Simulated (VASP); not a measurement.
Input:

```
Fe
1.0
   -1.41553     1.41553     1.41553
    1.41553    -1.41553     1.41553
    1.41553     1.41553    -1.41553
Fe
1
Cartesian
  0.00000   0.00000   0.00000
```
Starting moments (μB, in the order of the record's atoms Fe): 2.2.

Computed with PBE GGA, VASP's PBE PAW potentials (set 64) (plane waves; VASP). Settings: 480 eV cut-off, 22×22×22 Γ-centred mesh, first-order Methfessel-Paxton smearing of 0.10 eV, potentials Fe.

Each row applies one change to this cell, which was relaxed at other settings and keeps the small stress of the first row; at a fixed cut-off the stress holds a Pulay part, so it need not integrate to ΔE exactly. Stress is in GPa, positive when the cell is compressed.

```csv
change,ΔE (meV/atom),σxx,σyy,σzz,"largest shear component, with its sign (GPa)",largest force (eV/Å),moment (μB)
none,0.0,-0.31,-0.31,-0.31,0.00,0.000,2.18
isotropic strain of +0.5 %,1.8,-2.99,-2.99,-2.99,0.00,0.000,2.20
isotropic strain of -0.5 %,1.3,2.77,2.77,2.77,0.00,0.000,2.16
isotropic strain of +1.0 %,6.4,-5.44,-5.44,-5.44,0.00,0.000,2.23
isotropic strain of -1.0 %,___,___,___,___,___,___,___
isotropic strain of +1.5 %,___,___,___,___,___,___,___
isotropic strain of -1.5 %,14.4,10.06,10.06,10.06,0.00,0.000,2.14
isotropic strain of +2.0 %,22.9,-9.49,-9.49,-9.49,0.00,0.000,2.30
isotropic strain of -2.0 %,26.9,14.11,14.11,14.11,0.00,0.000,2.13
isotropic strain of +2.5 %,34.3,-11.19,-11.19,-11.19,0.00,0.000,2.34
isotropic strain of -2.5 %,43.5,18.11,18.11,18.11,0.00,0.000,2.10
isotropic strain of +3.0 %,47.5,-12.39,-12.39,-12.39,0.00,0.000,2.39
isotropic strain of -3.0 %,63.8,21.91,21.91,21.91,0.00,0.000,2.04
```

Question: Some entries are withheld; supply them.

Answer: 
- isotropic strain of +1.5 %, ΔE (meV/atom): 13.5
- isotropic strain of +1.5 %, σxx: -7.61
- isotropic strain of +1.5 %, σyy: -7.61
- isotropic strain of +1.5 %, σzz: -7.61
- isotropic strain of +1.5 %, largest shear component, with its sign (GPa): 0.00
- isotropic strain of +1.5 %, largest force (eV/Å): 0.000
- isotropic strain of +1.5 %, moment (μB): 2.26
- isotropic strain of -1.0 %, ΔE (meV/atom): 6.0
- isotropic strain of -1.0 %, σxx: 6.22
- isotropic strain of -1.0 %, σyy: 6.22
- isotropic strain of -1.0 %, σzz: 6.22
- isotropic strain of -1.0 %, largest shear component, with its sign (GPa): 0.00
- isotropic strain of -1.0 %, largest force (eV/Å): 0.000
- isotropic strain of -1.0 %, moment (μB): 2.15

Failed runs are left out, and for metals the shear rows, which the mesh's noise covers.

The compound is Fe in the bcc structure. The spin order is the one that the start imposed; others were not tried in this run.
